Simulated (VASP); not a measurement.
# SbS (I4/mmm) in VASP: further runs, part 2 of 2

VASP 6.6.1. The steps go on from the part before.

### Step 3. Relaxation of cell and atoms, PBE

File INCAR:

```
SYSTEM = SbS
PREC = Accurate ; ENCUT = 600
EDIFF = 1E-6 ; ISMEAR = 0
SIGMA = 0.1 ; LREAL = .False.
LASPH = .True. ; NELM = 80
ALGO = Normal ; ISIF = 3
LWAVE = .False. ; LCHARG = .False.
GGA = PE ; IBRION = 2
NSW = 90 ; EDIFFG = -0.04
```

File KPOINTS:

```
regular mesh
0
Gamma
  6 6 6
  0 0 0
```

File POSCAR:

```
SbS
1.0
   -2.6381098300      2.6381098300      2.3088055100
    2.6381098300     -2.6381098300      2.3088055100
    2.6381098300      2.6381098300     -2.3088055100
Sb S
1 1
Direct
    0.0000000000      0.0000000000      0.0000000000
    0.5000000000      0.5000000000      0.0000000000
```

Potentials or basis: VASP PAW PBE potentials, release 64 (Sb, S).

On the command line:

```bash
$ cat potpaw_PBE.64/Sb/POTCAR potpaw_PBE.64/S/POTCAR > POTCAR
$ mpirun -np 1 vasp_std > vasp.out
```

OUTCAR:

```text
SYSTEM = SbS
   PREC = Accurate
   ENCUT = 600
   EDIFF = 1E-6
   ISMEAR = 0
   LREAL = .False.
   LASPH = .True.
   NELM = 80
   ISIF = 3
   GGA = PE
   IBRION = 2
   NSW = 90
   EDIFFG = -0.04

 ion  position               nearest neighbor table
   1  0.000  0.000  0.000-   2 2.31   2 2.31
   2  0.500  0.500  0.000-   1 2.31   1 2.31

  LATTYP: Found a body centered tetragonal cell.
 ALAT       =     5.2762196600
 C/A-ratio  =     0.8751741431

  Lattice vectors:

 A1 = (  -2.6381098300,   2.6381098300,   2.3088055100)
 A2 = (   2.6381098300,  -2.6381098300,   2.3088055100)
 A3 = (   2.6381098300,   2.6381098300,  -2.3088055100)

Analysis of symmetry for initial positions (statically):
=====================================================================
 Subroutine PRICEL returns:
 Original cell was already a primitive cell.

 Routine SETGRP: Setting up the symmetry group for a
 body centered tetragonal supercell.

 Subroutine GETGRP returns: Found 16 space group operations
 (whereof 16 operations were pure point group operations)
 out of a pool of 16 trial point group operations.

The static configuration has the point symmetry D_4h.

Analysis of symmetry for dynamics (positions and initial velocities):
=====================================================================
 Subroutine PRICEL returns:
 Original cell was already a primitive cell.

 Routine SETGRP: Setting up the symmetry group for a
 body centered tetragonal supercell.

 Subroutine GETGRP returns: Found 16 space group operations
 (whereof 16 operations were pure point group operations)
 out of a pool of 16 trial point group operations.

The dynamic configuration has the point symmetry D_4h.

 Subroutine INISYM returns: Found 16 space group operations
 (whereof 16 operations are pure point group operations),
 and found     1 'primitive' translations

----------------------------------------------------------------------------------------

                                     Primitive cell

[... 111 lines left out ...]
  volume/ion in A,a.u.               =      32.14       216.87
  Fermi-wavevector in a.u.,A,eV,Ry     =   0.908925  1.717619 11.240379  0.826145
  Thomas-Fermi vector in A             =   2.032909
   LORBIT       =      0    0 simple, 1 ext, 2 COOP (PROOUT), +10 PAW based schemes
   GGA     = PE    functional components
   LHFCALC =     F    Hartree Fock is set to
   AEXX    =    0.0000 exact exchange contribution
   IVDW    =     0    specifies the selected vdW correction
   LEPSILON=     F    determine dielectric tensor
   LRPA    =     F    only Hartree local field effects (RPA)
 conjugate gradient relaxation of ions
 non-spin polarized calculation
 Gauss-broadening in eV      SIGMA  =   0.10
  energy-cutoff  :      600.00
  volume of cell :       64.27
 maximum number of plane-waves:      2169
   NGX = 17   NGY = 17   NGZ = 17

--------------------------------------- Ionic step        1  -------------------------------------------

 number of electron      11.0000000 magnetization

 Free energy of the ion-electron system (eV)
  ---------------------------------------------------
  ext. energy  EPLUGINS =         0.00000000
  ---------------------------------------------------
  free energy    TOTEN  =        -6.62901655 eV

  energy without entropy =       -6.62523747  energy(sigma->0) =       -6.62712701

------------------------ aborting loop because EDIFF is reached ----------------------------------------

  FORCE on cell =-STRESS in cart. coord.  units (eV):
  Direction    XX          YY          ZZ          XY          YZ          ZX
  --------------------------------------------------------------------------------------
  -------------------------------------------------------------------------------------
  Total        0.1349913      0.1349913     10.3599776      0.0000000     -0.0000000      0.0000000
  in kB        3.3649859      3.3649859    258.2476109      0.0000000     -0.0000000      0.0000000
  external PRESSURE =      88.3258609 kB  Pullay stress =       0.0000000 kB
[... 675 lines left out ...]
 k-point    24 :      -0.1667   -0.3333    0.1667
  band No.  band energies     occupation
      1      -5.3498      2.00000
      2       2.3349      2.00000
      3       5.8175      2.00000
      4       5.9183      2.00000
      5       8.0397      2.00000
      6      12.1650      0.00001
      7      14.0244      0.00000
      8      14.8462      0.00000
      9      16.3919      0.00000

 [... further k-points ...]

[... ionic steps 4 to 11 ...]

--------------------------------------- Ionic step       12  -------------------------------------------

 number of electron      10.9999999 magnetization

------------------------ aborting loop because EDIFF is reached ----------------------------------------
[... 67 lines left out ...]
--------------------------------------- Ionic step       14  -------------------------------------------

 number of electron      11.0000000 magnetization

 Free energy of the ion-electron system (eV)
  ---------------------------------------------------
  ext. energy  EPLUGINS =         0.00000000
  ---------------------------------------------------
  free energy    TOTEN  =        -8.04654481 eV

  energy without entropy =       -8.04131497  energy(sigma->0) =       -8.04392989

 E-fermi :   7.1998     XC(G=0):  -9.8097

 val. band max:        7.1805252173   @ k =  -0.1667  -0.1667   0.1667
 cond. band min:       7.3314821661   @ k =   0.3333   0.0000  -0.0000
 fundamental gap:      0.1509569488
 Fermi energy:         7.1997960107
[... 317 lines left out ...]
  FREE ENERGIE OF THE ION-ELECTRON SYSTEM (eV)
  ---------------------------------------------------
  free  energy   TOTEN  =        -8.0465448105 eV

  energy  without entropy=       -8.0413149724  energy(sigma->0) =       -8.04392989

 reached required accuracy - stopping structural energy minimisation
```

Run time: 4 min. Hardware: 1 thread of AMD EPYC 7R43 (Zen 3), shared host; peak memory 0.19 GiB.

Results:

| Property | Result |
| --- | --- |
| Free energy | -8.0465 eV |
| Relaxed volume | 24.28 Å³/atom |
| Relaxed cell | a = 4.093 Å, b = 4.093 Å, c = 4.093 Å, α = 119.93°, β = 119.93°, γ = 90.12° |
| Space group after relaxing (to 0.1 Å) | Fm-3m (No. 225) |
| Pressure after relaxing | 0.0 GPa |
| Band gap on the k mesh | zero (an odd number of electrons rules out a gap without spin polarisation) |

Final structure:
```
Sb S
1.0
    -2.04895    2.04895    2.89137
     2.04895   -2.04895    2.89137
     2.04895    2.04895   -2.89137
Sb S
1 1
Direct
  0.00000 0.00000 0.00000
  0.50000 0.50000 0.00000
```

Levels at points of the mesh, in eV from the Fermi level:
| k point | band 2 | band 3 | band 4 | band 5 | band 6 | band 7 | band 8 | band 9 |
| --- | --- | --- | --- | --- | --- | --- | --- | --- |
| (0.00, 0.00, 0.00) | -7.20 | -3.52 | -3.49 | -3.49 | 2.62 | 2.62 | 2.67 | 4.96 |
| (0.50, 0.00, 0.00) | -10.40 | -3.17 | -3.17 | -1.42 | -1.15 | -0.47 | -0.46 | 7.31 |
| (0.50, 0.50, 0.00) | -8.65 | -6.87 | -5.00 | -4.97 | 2.15 | 3.54 | 3.60 | 4.11 |
| (0.50, 0.50, 0.50) | -8.66 | -6.88 | -4.99 | -4.99 | 2.14 | 3.56 | 3.56 | 4.14 |

Caveat: the volume moved by over 15 % at a fixed basis, so the end points are rough; spin-orbit coupling is left out, which moves the levels of the heavy elements.
